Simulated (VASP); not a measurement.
# Sr: surface energy and work function by face, part 5 of 6

Aim: compare the low-index faces of Sr at one level of theory.

VASP 6.6.1; PBE; plane waves and PAW (Sr_sv).

So far. Step 5 (Potential and states of the slab, 7 atoms, face Sr(111)): The vacuum level lies 2.58 eV above the Fermi level at the upper face; both faces agree, as the slab has next to no dipole. Step 6 (Surface relaxation, 7 atoms, face Sr(100)): The run ended after 4 ionic steps, 0.003 eV below its first step, once the forces on the free atoms met EDIFFG = -0.03.

## (7) Potential and states of the slab, 7 atoms, face Sr(100)

Input file INCAR:

```
SYSTEM = Sr
PREC = Normal
ENCUT = 320
EDIFF = 1E-06
NELM = 120
ISMEAR = 1
SIGMA = 0.15
LREAL = .FALSE.
ALGO = Fast
GGA = PE
NBANDS = 43
LORBIT = 11
LWAVE = .FALSE.
LCHARG = .TRUE.
KPAR = 4
LASPH = .TRUE.
IDIPOL = 3
LDIPOL = .TRUE.
DIPOL = 0.5 0.5 0.5
LVHAR = .TRUE.
LVACPOTAV = .TRUE.
NEDOS = 1500
```

Input file POSCAR:

```
Sr
1.0
    4.2588830466      0.0000000000      0.0000000000
    0.0000000000      4.2588830466      0.0000000000
    0.0000000000      0.0000000000     33.0689104950
Sr
7
Direct
    0.0000000000      0.0000000000      0.2272067650
    0.5000000000      0.5000000000      0.3171599071
    0.0000000000      0.0000000000      0.4089983353
    0.5000000000      0.5000000000      0.5000000000
    0.0000000000      0.0000000000      0.5910016647
    0.5000000000      0.5000000000      0.6828400929
    0.0000000000      0.0000000000      0.7727932350
```

Input file KPOINTS:

```
Automatic mesh
0
Gamma
7 7 1
0 0 0
```

PAW data sets: Sr_sv (PBE family, release 64).

On the command line:

```bash
$ mpirun -np 4 vasp_std
```

Output:

```text
[... set-up lines as in an earlier step ...]
 entering main loop
       N       E                     dE             d eps       ncg     rms          rms(c)
DAV:   1     0.319690423307E+03    0.31969E+03   -0.27361E+04  1212   0.902E+02
DAV:   2     0.282925699164E+02   -0.29140E+03   -0.28728E+03   970   0.248E+02
DAV:   3    -0.698952047661E+01   -0.35282E+02   -0.35009E+02  1280   0.486E+01
DAV:   4    -0.111938689650E+02   -0.42043E+01   -0.41861E+01  1448   0.186E+01
DAV:   5    -0.114684229461E+02   -0.27455E+00   -0.27428E+00  1360   0.375E+00    0.317E+01
RMM:   6    -0.122578435911E+02   -0.78942E+00   -0.50724E+00  1160   0.344E+00    0.231E+01
RMM:   7    -0.179324830197E+02   -0.56746E+01   -0.53196E+00  1160   0.391E+00    0.338E+01
RMM:   8    -0.106762994227E+02    0.72562E+01   -0.25939E+00  1154   0.340E+00    0.337E+00
RMM:   9    -0.106508287356E+02    0.25471E-01   -0.47312E-01  1260   0.143E+00    0.265E+00
RMM:  10    -0.107012745060E+02   -0.50446E-01   -0.20755E-01  1270   0.743E-01    0.364E+00
RMM:  11    -0.106854533445E+02    0.15821E-01   -0.84942E-02  1270   0.490E-01    0.217E+00
RMM:  12    -0.106694323584E+02    0.16021E-01   -0.76969E-02  1267   0.383E-01    0.434E-01
RMM:  13    -0.106724716772E+02   -0.30393E-02   -0.36272E-02  1312   0.222E-01    0.324E-01
RMM:  14    -0.106744428338E+02   -0.19712E-02   -0.25374E-02  1340   0.162E-01    0.218E-01
RMM:  15    -0.106758635176E+02   -0.14207E-02   -0.14870E-02  1263   0.141E-01    0.145E-01
RMM:  16    -0.106771069644E+02   -0.12434E-02   -0.12963E-02  1311   0.108E-01    0.519E-02
RMM:  17    -0.106779403993E+02   -0.83343E-03   -0.88304E-03  1422   0.765E-02    0.396E-02
RMM:  18    -0.106788274634E+02   -0.88706E-03   -0.91092E-03  1337   0.618E-02    0.295E-02
RMM:  19    -0.106794396283E+02   -0.61216E-03   -0.63794E-03  1214   0.510E-02    0.199E-02
RMM:  20    -0.106801156022E+02   -0.67597E-03   -0.68338E-03  1176   0.440E-02    0.158E-02
RMM:  21    -0.106806097455E+02   -0.49414E-03   -0.49730E-03  1263   0.438E-02    0.180E-02
RMM:  22    -0.106811459548E+02   -0.53621E-03   -0.54517E-03  1077   0.342E-02    0.143E-02
RMM:  23    -0.106815460505E+02   -0.40010E-03   -0.40388E-03   998   0.291E-02    0.191E-02
RMM:  24    -0.106819932375E+02   -0.44719E-03   -0.44719E-03   916   0.262E-02    0.152E-02
RMM:  25    -0.106823451249E+02   -0.35189E-03   -0.33365E-03   986   0.271E-02    0.939E-03
RMM:  26    -0.106827252177E+02   -0.38009E-03   -0.37062E-03   890   0.238E-02    0.124E-02
RMM:  27    -0.106830016165E+02   -0.27640E-03   -0.28010E-03   747   0.199E-02    0.461E-03
RMM:  28    -0.106833107511E+02   -0.30913E-03   -0.31136E-03   689   0.182E-02    0.436E-03
RMM:  29    -0.106835436106E+02   -0.23286E-03   -0.23917E-03   567   0.167E-02    0.106E-02
RMM:  30    -0.106838037207E+02   -0.26011E-03   -0.26156E-03   798   0.173E-02    0.612E-03
[...]
RMM:  84    -0.106866546624E+02   -0.45702E-05   -0.43965E-05   318   0.285E-03    0.678E-02
RMM:  85    -0.106866554723E+02   -0.80998E-06   -0.37886E-05   464   0.299E-03    0.660E-02
RMM:  86    -0.106866508305E+02    0.46419E-05   -0.39338E-05   616   0.366E-03    0.598E-02
RMM:  87    -0.106866530111E+02   -0.21806E-05   -0.33428E-05   454   0.304E-03    0.593E-02
RMM:  88    -0.106866561131E+02   -0.31020E-05   -0.32250E-05   362   0.274E-03    0.596E-02
RMM:  89    -0.106866588069E+02   -0.26938E-05   -0.27815E-05   329   0.259E-03    0.600E-02
RMM:  90    -0.106866613161E+02   -0.25092E-05   -0.27224E-05   315   0.250E-03    0.602E-02
RMM:  91    -0.106866590273E+02    0.22888E-05   -0.24494E-05   548   0.296E-03    0.559E-02
RMM:  92    -0.106866613588E+02   -0.23315E-05   -0.23681E-05   355   0.241E-03    0.562E-02
RMM:  93    -0.106866630101E+02   -0.16513E-05   -0.20270E-05   323   0.228E-03    0.562E-02
RMM:  94    -0.106866652245E+02   -0.22144E-05   -0.19918E-05   298   0.218E-03    0.565E-02
RMM:  95    -0.106866668294E+02   -0.16049E-05   -0.17418E-05   294   0.212E-03    0.567E-02
WARNING in EDDRMM: call to ZHEGV failed, returncode =   8  4     32
RMM:  96    -0.106866648592E+02    0.19702E-05   -0.17628E-05   461   0.254E-03    0.528E-02
RMM:  97    -0.106866620018E+02    0.28574E-05   -0.16594E-05   608   0.304E-03    0.471E-02
RMM:  98    -0.106866591683E+02    0.28335E-05   -0.17236E-05   631   0.313E-03    0.405E-02
RMM:  99    -0.106866600088E+02   -0.84050E-06   -0.13930E-05   425   0.240E-03    0.400E-02
RMM: 100    -0.106866594101E+02    0.59871E-06   -0.13708E-05   530   0.253E-03    0.362E-02
RMM: 101    -0.106866575735E+02    0.18366E-05   -0.12898E-05   627   0.300E-03    0.279E-02
RMM: 102    -0.106866584287E+02   -0.85515E-06   -0.11081E-05   430   0.224E-03    0.259E-02
RMM: 103    -0.106866587282E+02   -0.29954E-06   -0.95306E-06   451   0.222E-03
 [... a notice as in an earlier step ...]

   1 F= -.10686659E+02 E0= -.10684004E+02  d E =-.796368E-02
```

The job ended after 97 s (4 MPI ranks of Intel Xeon 6975P-C (Granite Rapids), shared host; peak memory 1.2 GiB; 5.8 min of CPU time).

OUTCAR, selected parts (step 7):

```text
   NELECT =      70.0000    total number of electrons

 dipolmoment           0.000000      0.000000      0.000000 electrons x Angstroem

 E-fermi :   0.2052

 k-point     1 :       0.0000    0.0000    0.0000
  band No.  band energies     occupation
    ...
     31      -2.7662      2.00000
     32      -2.2509      2.00000
     33      -1.6344      2.00000
     34      -1.0546      2.00000
     35      -0.6179      2.00000
     36       0.5742     -0.00277
     37       0.6297     -0.00047
     38       0.6389     -0.00034
     39       0.6802     -0.00007
     40       0.8745     -0.00000
    ...

  Total       -0.7182748     -0.7182748     -0.0043465      0.0000000      0.0000000      0.0000000
  in kB       -1.9186242     -1.9186242     -0.0116102      0.0000000      0.0000000      0.0000000
  external PRESSURE =      -1.2829529 kB  Pullay stress =       0.0000000 kB

 POSITION                                       TOTAL-FORCE (eV/Angst)
 -----------------------------------------------------------------------------------
      0.00000      0.00000      7.51348        -0.000000     -0.000000      0.003407
      2.12944      2.12944     10.48813        -0.000000     -0.000000     -0.007219
      0.00000      0.00000     13.52513         0.000000      0.000000     -0.019107
      2.12944      2.12944     16.53446         0.000000     -0.000000     -0.000000
      0.00000      0.00000     19.54378         0.000000      0.000000      0.019107
      2.12944      2.12944     22.58078        -0.000000      0.000000      0.007219
      0.00000      0.00000     25.55543         0.000000     -0.000000     -0.003407
 -----------------------------------------------------------------------------------
    total drift:                               -0.000000      0.000000      0.000000

  FREE ENERGIE OF THE ION-ELECTRON SYSTEM (eV)
  ---------------------------------------------------
  free  energy   TOTEN  =       -10.6866587282 eV

  energy  without entropy=      -10.6786950462  energy(sigma->0) =      -10.68400417

 vacuum level on the upper side and lower side of the slab         2.699         2.699

[... 7 parts as in an earlier step ...]

[... 10 further parts left out ...]
```

This step gave:

```
electronic cycles                          : 103
Fermi energy                               : 0.2052 eV
vacuum levels                              : 2.699, 2.699 eV
work functions of the upper and lower face : 2.494, 2.494 eV
```

The planar average of the electrostatic potential oscillates, so the rows of the table below give means over windows of 2.98 Å about each position, cut where the curve ends. Its maxima inside the range that stand out by 2 % of the span (Å: eV): 9.0: 0.624, 12.0: 0.695, 15.0: 0.606, 18.1: 0.606, 21.1: 0.695, 24.0: 0.624. Its minima: 7.5: -4.25, 10.5: -3.88, 13.6: -3.96, 16.5: -3.91, 19.5: -3.96, 22.6: -3.88, 25.6: -4.25.

Zero at the Fermi level. Planar average of the electrostatic potential against height; means over each step:

```
height (Å)  planar average of the electrostatic potential (eV)
      1.49                                                2.50
      4.47                                                2.22
      7.45                                               -1.84
     10.43                                               -1.58
     13.41                                               -1.65
     16.39                                               -1.63
     19.37                                               -1.65
     22.35                                               -1.57
     25.33                                               -1.86
     28.31                                                2.05
     31.29                                                2.50
```

Density of states in the PAW spheres, an atom over height of the layer and energy from the Fermi level.

Values in states/eV, 22 rows by 7 columns, each cell a mean:
```
0.601 0.563 0.516 0.530 0.516 0.563 0.601
0.227 0.212 0.235 0.260 0.235 0.212 0.227
0.145 0.179 0.168 0.156 0.168 0.179 0.145
0.148 0.163 0.164 0.172 0.164 0.163 0.148
0.099 0.107 0.106 0.104 0.106 0.107 0.099
0.088 0.092 0.090 0.087 0.090 0.092 0.088
0.047 0.045 0.052 0.058 0.052 0.045 0.047
0.044 0.044 0.041 0.034 0.041 0.044 0.044
0.025 0.030 0.028 0.035 0.028 0.030 0.025
0.014 0.022 0.020 0.017 0.020 0.022 0.014
0.003 0.006 0.008 0.009 0.008 0.006 0.003
0.000 0.000 0.000 0.000 0.000 0.000 0.000
0.000 0.000 0.000 0.000 0.000 0.000 0.000
0.000 0.000 0.000 0.000 0.000 0.000 0.000
0.000 0.000 0.000 0.000 0.000 0.000 0.000
0.000 0.000 0.000 0.000 0.000 0.000 0.000
0.000 0.000 0.000 0.000 0.000 0.000 0.000
0.000 0.000 0.000 0.000 0.000 0.000 0.000
0.000 0.000 0.000 0.000 0.000 0.000 0.000
0.000 0.000 0.000 0.000 0.000 0.000 0.000
0.000 0.000 0.000 0.000 0.000 0.000 0.000
0.000 0.000 0.000 0.000 0.000 0.000 0.000
```
Columns: height of the layer (Å) from 7.5 to 25.6; rows upwards: energy from the Fermi level (eV) from -7.9 to 0.5.

Valence density in the ca plane at fractional y = 0.000, with atoms of Sr within 0.2 Å of it. It is the smooth field of the valence electrons, not physical close to the nuclei.

Values in e/Å³, 6 rows by 16 columns, each cell a mean:
```
0.1 0.0 0.0 0.1 1.4 1.9 0.1 0.0 0.0 0.1 1.3 2.0 0.1 0.0 0.0 0.0
0.1 0.0 0.0 0.0 0.2 0.3 0.1 0.0 0.0 0.0 0.2 0.3 0.0 0.0 0.0 0.0
0.0 0.0 0.0 0.0 0.0 0.0 0.0 0.0 0.0 0.0 0.0 0.0 0.0 0.0 0.0 0.0
0.0 0.0 0.0 0.0 0.1 0.1 0.0 0.0 0.0 0.0 0.1 0.1 0.0 0.0 0.0 0.0
0.1 0.0 0.0 0.0 0.4 0.6 0.1 0.0 0.0 0.1 0.4 0.6 0.1 0.0 0.0 0.0
0.2 0.0 0.0 0.1 1.7 2.4 0.2 0.0 0.0 0.1 1.6 2.5 0.2 0.0 0.0 0.0
```
Columns run along c (16.0 Å, from fractional 0.44 to 0.92 of the cell), rows up along a (4.3 Å). Atoms in or near the plane, at fractional coordinates: Sr at (0.59, 0.00), Sr at (0.77, 0.00).

The map of layer states is cut here 0.5 eV above the Fermi level, so it leaves out the states above that.

The vacuum level lies 2.49 eV above the Fermi level at the upper face; both faces agree, as the slab has next to no dipole.

The program found no field-free point at its default tolerance, but its printed level agrees with the flat part of the planar average.

On this mesh the fine structure of the density of states is sampling noise, and high empty states may be cut by the number of bands.

## (8) Relaxing the slab, 9 atoms, face Sr(110)

System of this step: Sr(110). The cell holds 9 atoms: 9 Sr. Cell: a = 6.023 Å, b = 4.259 Å, c = 32.036 Å, α = 90.0°, β = 90.0°, γ = 90.0°. It derives from Sr. 9 layers of fcc Sr, cut at this functional's lattice. Vacuum lies along c.

Input file INCAR:

```
SYSTEM = Sr
PREC = Normal
ENCUT = 320
EDIFF = 1E-05
NELM = 120
ISMEAR = 1
SIGMA = 0.15
LREAL = .FALSE.
ALGO = Fast
GGA = PE
NBANDS = 55
LORBIT = 11
LWAVE = .FALSE.
LCHARG = .FALSE.
KPAR = 4
LASPH = .TRUE.
IBRION = 2
NSW = 40
ISIF = 2
EDIFFG = -0.03
POTIM = 0.4
MAXMIX = 40
```

Input file POSCAR:

```
Sr
1.0
    6.0229701650      0.0000000000      0.0000000000
    0.0000000000      4.2588830466      0.0000000000
    0.0000000000      0.0000000000     32.0355321862
Sr
9
Direct
    0.0000000000      0.0000000000      0.2341150400
    0.5000000000      0.5000000000      0.3005862800
    0.0000000000      0.0000000000      0.3670575200
    0.5000000000      0.5000000000      0.4335287600
    0.0000000000      0.0000000000      0.5000000000
    0.5000000000      0.5000000000      0.5664712400
    0.0000000000      0.0000000000      0.6329424800
    0.5000000000      0.5000000000      0.6994137200
    0.0000000000      0.0000000000      0.7658849600
```

Input file KPOINTS:

```
Automatic mesh
0
Gamma
5 7 1
0 0 0
```

On the command line:

```bash
$ mpirun -np 4 vasp_std
```

Output:

```text
[banner, memory and clock lines left out]
running    4 mpi-ranks, on    1 nodes
[...]
LDA part: xc-table for (Slater+PW92), standard interpolation
 POSCAR, INCAR and KPOINTS ok, starting setup
[...]
entering main loop
       N       E                     dE             d eps       ncg     rms          rms(c)
DAV:   1     0.450764880787E+03    0.45076E+03   -0.34498E+04  1832   0.901E+02
DAV:   2     0.401906019022E+02   -0.41057E+03   -0.40379E+03  1482   0.256E+02
DAV:   3    -0.792264555111E+01   -0.48113E+02   -0.47552E+02  2033   0.519E+01
DAV:   4    -0.141614407567E+02   -0.62388E+01   -0.61998E+01  2184   0.194E+01
[...]
RMM:  45    -0.134489024554E+02   -0.98612E-05   -0.10278E-04   448   0.578E-03    0.138E-02
RMM:  46    -0.134489119204E+02   -0.94650E-05   -0.10049E-04   636   0.624E-03    0.557E-03
RMM:  47    -0.134489205701E+02   -0.86497E-05   -0.88211E-05   387   0.516E-03
   1 F= -.13448921E+02 E0= -.13447632E+02  d E =-.134489E+02
[... from here on, the cycles between the ionic steps are left out ...]
   2 F= -.13449479E+02 E0= -.13447968E+02  d E =-.558789E-03
   3 F= -.13450833E+02 E0= -.13449237E+02  d E =-.191208E-02
   4 F= -.13451669E+02 E0= -.13450387E+02  d E =-.274855E-02
[...]
reached required accuracy - stopping structural energy minimisation
```

The job ended after 3 min (4 MPI ranks; peak memory 1.6 GiB; 11 min of CPU time).

Parts of OUTCAR (step 8):

```text
  Total       -1.4584359      0.1265582     -0.0681937      0.0000000      0.0000000      0.0000000
  in kB       -2.8435414      0.2467530     -0.1329585      0.0000000      0.0000000      0.0000000
  external PRESSURE =      -0.9099156 kB  Pullay stress =       0.0000000 kB

 POSITION                                       TOTAL-FORCE (eV/Angst)
 -----------------------------------------------------------------------------------
      0.00000      4.25888      7.50687         0.000000      0.000000      0.012542
      3.01149      2.12944      9.63672        -0.000000     -0.000000     -0.000534
      6.02297      0.00000     11.73263         0.000000      0.000000     -0.022086
      3.01149      2.12944     13.89271         0.000000      0.000000     -0.007012
      6.02297      4.25888     16.01777         0.000000      0.000000      0.000000
      3.01149      2.12944     18.14282         0.000000      0.000000      0.007012
      6.02297      4.25888     20.30290         0.000000      0.000000      0.022086
      3.01149      2.12944     22.39882        -0.000000      0.000000      0.000534
      6.02297      4.25888     24.52866         0.000000     -0.000000     -0.012542
 -----------------------------------------------------------------------------------
    total drift:                                0.000000     -0.000000     -0.000000

  FREE ENERGIE OF THE ION-ELECTRON SYSTEM (eV)
  ---------------------------------------------------
  free  energy   TOTEN  =       -13.4516691188 eV

  energy  without entropy=      -13.4478230038  energy(sigma->0) =      -13.45038708

[... 1 part as in an earlier step ...]

[... 3 further parts left out ...]
[key lines of the parts left out:]
E-fermi :   0.0235
```

The run keeps the 8 symmetry operations of its start, so it cannot find a distortion of lower symmetry.

Step by step:

```
step  energy less that of the first step (eV)  largest force (eV/Å)
   1                                   0.0000                0.0680
   2                                  -0.0006                0.0687
   3                                  -0.0019                0.0649
   4                                  -0.0027                0.0221
```

The atoms that moved most (Å):

```
atom     dx     dy      dz  length
 Sr3  0.000  0.000  -0.026   0.026
 Sr7  0.000  0.000   0.026   0.026
 Sr8  0.000  0.000  -0.007   0.007
 Sr2  0.000  0.000   0.007   0.007
 Sr1  0.000  0.000   0.007   0.007
 Sr9  0.000  0.000  -0.007   0.007
```

Final coordinates:

```cif
data_structure
_symmetry_space_group_name_H-M 'P 1'
_symmetry_Int_Tables_number 1
_cell_length_a 6.0230
_cell_length_b 4.2589
_cell_length_c 32.0355
_cell_angle_alpha 90.000
_cell_angle_beta 90.000
_cell_angle_gamma 90.000
_cell_volume 821.75
loop_
_atom_site_label
_atom_site_type_symbol
_atom_site_fract_x
_atom_site_fract_y
_atom_site_fract_z
_atom_site_occupancy
Sr1 Sr 0.00000 0.00000 0.23433 1
Sr2 Sr 0.50000 0.50000 0.30081 1
Sr3 Sr 0.00000 0.00000 0.36624 1
Sr4 Sr 0.50000 0.50000 0.43367 1
Sr5 Sr 0.00000 0.00000 0.50000 1
Sr6 Sr 0.50000 0.50000 0.56633 1
Sr7 Sr 0.00000 0.00000 0.63376 1
Sr8 Sr 0.50000 0.50000 0.69919 1
Sr9 Sr 0.00000 0.00000 0.76567 1
```

The run ended after 4 ionic steps, 0.003 eV below its first step, once the forces on the free atoms met EDIFFG = -0.03.

[end of part 5 of 6]

[Lines on the potential files, build, host, timing and source positions are cut from VASP's logs without a mark.]

[Logs are printed without paths, hosts, clocks, repeated set-up lines and the standing remarks that a program may print on its own settings, such as how far it seeks lower states.]

[Hosts, paths, dates, database ids (printed as entryN), source tags and the programs' standing remarks are cut or masked in the printed files.]

[Runs that stopped without an error message from VASP are left out.]

[In band tables of VASP the shares of atoms and orbitals are scaled to a sum of 1 inside the atoms' spheres.]
